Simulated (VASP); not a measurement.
Input:

```
SnO2
1.0
    4.73132     0.00000     0.00000
    0.00000     4.73132     0.00000
    0.00000     0.00000     3.19593
Sn O
2 4
Cartesian
  2.36566   2.36566   1.59796
  0.00000   4.73132   3.19593
  0.91814   3.81318   1.59796
  3.81318   0.91814   1.59796
  3.28380   3.28380   0.00000
  1.44752   1.44752   3.19593
```

The numbers are results of LDA (Ceperley-Alder, Perdew-Zunger), VASP's LDA PAW potentials (set 64) (plane waves; VASP 6.6.1), not measurements. Run with 520 eV cut-off, 5×5×8 Γ-centred mesh, tetrahedra with Blöchl corrections, potentials Sn_d O.

Q: The job: SnO$_{2}$ (space group P4_2/mnm), 6 atoms, LDA, static run, 520 eV, 5×5×8 Γ-centred mesh. Roughly how much core time does it take on a busy server core?

A: About 40 core-seconds (one run on a shared machine, a rough figure). It had 30 irreducible k-points, 31 bands, up to 1948 plane waves and 15 electronic steps.

The structure comes from a computed database's SnO2 entry (P4_2/mnm); how it stands against other phases isn't given here. It was relaxed first.
